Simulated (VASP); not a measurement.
# Lu5Sc3 (I4/mmm) in VASP: single point with r2SCAN

Aim: the single point of Lu5Sc3 with r2SCAN.

Everything below comes from runs of VASP 6.6.1. Logs are shortened: lines on timing, memory, paths and dates and some standing lists are left out, and cuts for length are marked.

## Step 1: The cell of the first run

It takes space group I4/mmm (No. 139, tetragonal). The conventional cell has a = 6.778 Å, b = 6.778 Å, c = 9.585 Å, α = 90.00°, β = 90.00°, γ = 90.00°. Within 4.5 Å of Sc (site symmetry mmm) lie 2 Sc at 3.39 Å and 10 Lu at 3.39 Å. Within 4.5 Å of Sc (site symmetry 4/mmm) lie 4 Sc at 3.39 Å and 8 Lu at 3.39 Å. Lu (site symmetry 2/m) has 6 Sc at 3.39 Å and 6 Lu at 3.39 Å within 4.5 Å. Within 4.5 Å of Lu (site symmetry 4/mmm) lie 4 Sc at 3.39 Å and 8 Lu at 3.39 Å.

## Step 2: Single point, r2SCAN

POSCAR reads:

```
Lu5Sc3
1.0
    0.0000000000      4.7924449440      4.7924449440
    4.7924449440      0.0000000000      4.7924449440
    4.7924449440      4.7924449440      0.0000000000
Sc Lu
3 5
Direct
    0.0000000000      0.0000000000      0.0000000000
    0.5000000000      0.0000000000      0.5000000000
    0.5000000000      0.5000000000      0.5000000000
    0.0000000000      0.0000000000      0.5000000000
    0.0000000000      0.5000000000      0.0000000000
    0.0000000000      0.5000000000      0.5000000000
    0.5000000000      0.0000000000      0.0000000000
    0.5000000000      0.5000000000      0.0000000000
```

INCAR.step1 reads:

```
PREC = Accurate
ENCUT = 660
ISMEAR = 0
SIGMA = 0.1
LREAL = False
LASPH = True
NELM = 120
NBANDS = 89
GGA = PE
ALGO = Normal
EDIFF = 1E-5
LWAVE = True
LCHARG = False
GGA_COMPAT = False
```

INCAR.step2 reads:

```
PREC = Accurate
ENCUT = 660
EDIFF = 1E-6
ISMEAR = 0
SIGMA = 0.1
LREAL = False
LASPH = True
NELM = 120
ALGO = Normal
ISIF = 2
LWAVE = False
LCHARG = False
METAGGA = R2SCAN
LMIXTAU = True
NBANDS = 89
ISTART = 1
GGA_COMPAT = False
```

KPOINTS reads:

```
Automatic mesh
0
Gamma
  5 5 5
```

Potentials or basis: VASP PAW PBE potentials, release 64 (Sc_sv, Lu).

Command:

```bash
$ cat potpaw_PBE.64/Sc_sv/POTCAR potpaw_PBE.64/Lu/POTCAR > POTCAR
$ cp INCAR.step1 INCAR
$ mpirun -np 1 vasp_std > vasp.out
$ cp INCAR.step2 INCAR
$ mpirun -np 1 vasp_std > vasp.out
```

OUTCAR:

```text
PREC = Accurate
   ENCUT = 660
   EDIFF = 1E-6
   ISMEAR = 0
   LREAL = False
   LASPH = True
   NELM = 120
   ISIF = 2
   METAGGA = R2SCAN
   ISTART = 1

 ion  position               nearest neighbor table
   1  0.000  0.000  0.000-   4 3.39   5 3.39   7 3.39   2 3.39   4 3.39   6 3.39   5 3.39   6 3.39
                             8 3.39   2 3.39   7 3.39   8 3.39
   2  0.500  0.000  0.500-   3 3.39   4 3.39   7 3.39   1 3.39   7 3.39   8 3.39   3 3.39   6 3.39
                             8 3.39   1 3.39   4 3.39   6 3.39
   3  0.500  0.500  0.500-   2 3.39   6 3.39   8 3.39   5 3.39   7 3.39   8 3.39   2 3.39   4 3.39
                             7 3.39   4 3.39   5 3.39   6 3.39
   4  0.000  0.000  0.500-   1 3.39   2 3.39   6 3.39   1 3.39   5 3.39   7 3.39   3 3.39   5 3.39
                             6 3.39   2 3.39   3 3.39   7 3.39
   5  0.000  0.500  0.000-   1 3.39   6 3.39   8 3.39   3 3.39   4 3.39   6 3.39   1 3.39   4 3.39
                             7 3.39   3 3.39   7 3.39   8 3.39
   6  0.000  0.500  0.500-   3 3.39   4 3.39   5 3.39   1 3.39   5 3.39   8 3.39   1 3.39   2 3.39
                             4 3.39   2 3.39   3 3.39   8 3.39
   7  0.500  0.000  0.000-   1 3.39   2 3.39   8 3.39   2 3.39   3 3.39   4 3.39   3 3.39   5 3.39
                             8 3.39   1 3.39   4 3.39   5 3.39
   8  0.500  0.500  0.000-   3 3.39   5 3.39   7 3.39   2 3.39   3 3.39   6 3.39   1 3.39   2 3.39
                             7 3.39   1 3.39   5 3.39   6 3.39

  LATTYP: Found a face centered cubic cell.
 ALAT       =     9.5848898880

  Lattice vectors:

 A1 = (   0.0000000000,   4.7924449440,   4.7924449440)
 A2 = (   4.7924449440,   0.0000000000,   4.7924449440)
 A3 = (   4.7924449440,   4.7924449440,   0.0000000000)

Analysis of symmetry for initial positions (statically):
=====================================================================
 Subroutine PRICEL returns:
 Original cell was already a primitive cell.

 Routine SETGRP: Setting up the symmetry group for a
 face centered cubic supercell.

 Subroutine GETGRP returns: Found 16 space group operations
 (whereof  8 operations were pure point group operations)
 out of a pool of 48 trial point group operations.

The static configuration has the point symmetry D_2h.
 The point group associated with its full space group is D_4h.

Analysis of symmetry for dynamics (positions and initial velocities):
[... 122 lines left out ...]
   NFREE  =      0    steps in history (QN), initial steepest desc. (CG)
   ISIF   =      2    stress and relaxation
   ISYM   =      2    0-nonsym 1-usesym 2-fastsym
   POTIM  = 0.5000    time-step for ionic-motion
   TEBEG  =    0.0;   TEEND  =   0.0 temperature during run
   PSTRESS=    0.0 pullay stress
   NELECT =     158.0000    total number of electrons
   NUPDOWN=      -1.0000    fix difference up-down
   EMIN   =  10.00;   EMAX   =-10.00  energy-range for DOS
   EFERMI =   0.00;   METHOD = LEGACY
   ISMEAR =     0;   SIGMA  =   0.10  broadening in eV -4-tet -1-fermi 0-gaus
   EFERMI_NEDOS =   21; number of points for ismear=-14 and -15
   IALGO  =     38    algorithm
   IMIX   =      4    mixing-type and parameters
     AMIX     =   0.40;   BMIX     =  1.00
     AMIX_MAG =   1.60;   BMIX_MAG =  1.00
  volume/ion in A,a.u.               =      27.52       185.70
  Fermi-wavevector in a.u.,A,eV,Ry     =   1.465751  2.769867 29.231092  2.148425
  Thomas-Fermi vector in A             =   2.581570
   LORBIT       =      0    0 simple, 1 ext, 2 COOP (PROOUT), +10 PAW based schemes
   METAGGA = R2SCAN    functional components
   LHFCALC =     F    Hartree Fock is set to
   AEXX    =    0.0000 exact exchange contribution
   IVDW    =     0    specifies the selected vdW correction
   LEPSILON=     F    determine dielectric tensor
   LRPA    =     F    only Hartree local field effects (RPA)
 non-spin polarized calculation
 Gauss-broadening in eV      SIGMA  =   0.10
  energy-cutoff  :      660.00
  volume of cell :      220.14
 maximum number of plane-waves:      8504
 NGX is ok and might be reduce to    60
   NGX = 29   NGY = 29   NGZ = 29

 number of electron     158.0000042 magnetization

 Free energy of the ion-electron system (eV)
  ---------------------------------------------------
  ext. energy  EPLUGINS =         0.00000000
  ---------------------------------------------------
  free energy    TOTEN  =      -223.83633931 eV

  energy without entropy =     -223.75813528  energy(sigma->0) =     -223.79723730

 E-fermi :   2.7100     XC(G=0): -11.2582

 val. band max:        2.7082250155   @ k =   0.4000   0.0000  -0.4000
 cond. band min:       2.7234685324   @ k =   0.2000   0.0000   0.4000
 fundamental gap:      0.0152435170
 Fermi energy:         2.7099744850

 k-point     1 :       0.0000    0.0000    0.0000
  band No.  band energies     occupation
      1     -55.0986      2.00000
      2     -55.0814      2.00000
      3     -55.0814      2.00000
      4     -55.0680      2.00000
      5     -55.0399      2.00000
      6     -49.0278      2.00000
[... 1645 lines left out ...]
     88       4.0670      0.00000
     89       4.3148      0.00000

------------------------ aborting loop because EDIFF is reached ----------------------------------------

  FORCE on cell =-STRESS in cart. coord.  units (eV):
  Direction    XX          YY          ZZ          XY          YZ          ZX
  --------------------------------------------------------------------------------------
  -------------------------------------------------------------------------------------
  Total        0.5064809      0.2959494      0.5064809      0.0000000      0.0000000      0.0000000
  in kB        3.6861440      2.1539052      3.6861440      0.0000000      0.0000000      0.0000000
  external PRESSURE =       3.1753977 kB  Pullay stress =       0.0000000 kB

 VOLUME and BASIS-vectors are now :
 -----------------------------------------------------------------------------
  energy-cutoff  :      660.00
  volume of cell :      220.14
      direct lattice vectors                 reciprocal lattice vectors
     0.000000000  4.792444944  4.792444944    -0.104330880  0.104330880  0.104330880
     4.792444944  0.000000000  4.792444944     0.104330880 -0.104330880  0.104330880
     4.792444944  4.792444944  0.000000000     0.104330880  0.104330880 -0.104330880

 POSITION                                       TOTAL-FORCE (eV/Angst)
 -----------------------------------------------------------------------------------
      0.00000      0.00000      0.00000        -0.000000     -0.000000      0.000000
      2.39622      4.79244      2.39622         0.000000      0.000000      0.000000
      4.79244      4.79244      4.79244        -0.000000     -0.000000      0.000000
      2.39622      2.39622      0.00000         0.000000      0.000000     -0.000000
      2.39622      0.00000      2.39622         0.000000      0.000000      0.000000
      4.79244      2.39622      2.39622         0.000000      0.000000      0.000000
      0.00000      2.39622      2.39622         0.000000      0.000000      0.000000
      2.39622      2.39622      4.79244         0.000000      0.000000      0.000000
 -----------------------------------------------------------------------------------
    total drift:                               -0.000000     -0.000000     -0.000000

  FREE ENERGIE OF THE ION-ELECTRON SYSTEM (eV)
  ---------------------------------------------------
  free  energy   TOTEN  =      -223.8363393113 eV

  energy  without entropy=     -223.7581352807  energy(sigma->0) =     -223.79723730
```

OSZICAR.step1:

```text
N       E                     dE             d eps       ncg     rms          rms(c)
DAV:   1     0.345549127346E+04    0.34555E+04   -0.48564E+04  4452   0.631E+03
DAV:   2     0.873891491313E+03   -0.25816E+04   -0.24574E+04  4084   0.178E+03
DAV:   3     0.119572713670E+03   -0.75432E+03   -0.73236E+03  3708   0.595E+02
DAV:   4    -0.203869087636E+02   -0.13996E+03   -0.13475E+03  4496   0.217E+02
DAV:   5    -0.420749028891E+02   -0.21688E+02   -0.21039E+02  5128   0.656E+01    0.157E+01
DAV:   6    -0.411017111936E+02    0.97319E+00   -0.48847E+01  5552   0.379E+01    0.573E+00
DAV:   7    -0.411746372476E+02   -0.72926E-01   -0.12907E+01  5088   0.171E+01    0.326E+00
DAV:   8    -0.409465144432E+02    0.22812E+00   -0.25271E+00  5320   0.678E+00    0.144E+00
DAV:   9    -0.409307224162E+02    0.15792E-01   -0.30719E-01  5112   0.308E+00    0.988E-01
DAV:  10    -0.409250133707E+02    0.57090E-02   -0.72033E-02  4560   0.211E+00    0.327E-01
DAV:  11    -0.409243595371E+02    0.65383E-03   -0.34199E-02  4344   0.109E+00    0.146E-01
DAV:  12    -0.409241452174E+02    0.21432E-03   -0.42352E-03  4984   0.137E+00    0.522E-02
DAV:  13    -0.409242861777E+02   -0.14096E-03   -0.13841E-03  5616   0.432E-01    0.327E-02
DAV:  14    -0.409243212255E+02   -0.35048E-04   -0.34067E-04  4383   0.138E-01    0.124E-02
DAV:  15    -0.409243249013E+02   -0.36758E-05   -0.57635E-05  3392   0.180E-01
   1 F= -.40924325E+02 E0= -.40887893E+02  d E =-.728639E-01
```

Run time: 27 min. Hardware: 1 thread of Intel Xeon 6975P-C (Granite Rapids), shared host; peak memory 0.8 GiB.

What came out:

* Free energy: -223.8363 eV
* Pressure: 0.3 GPa
* Band gap on the k mesh: zero (bands 79 and 80 overlap by 0.47 eV)

Levels at points of the mesh, in eV from the Fermi level:
| k point | band 76 | band 77 | band 78 | band 79 | band 80 | band 81 |
| --- | --- | --- | --- | --- | --- | --- |
| (0.00, 0.00, 0.00) | -0.68 | -0.68 | -0.68 | 0.07 | 0.07 | 0.16 |

Caveat: the PAW data sets were made with another functional, which shifts forces and pressure a little; spin-orbit coupling is left out, which moves the levels of the heavy elements.
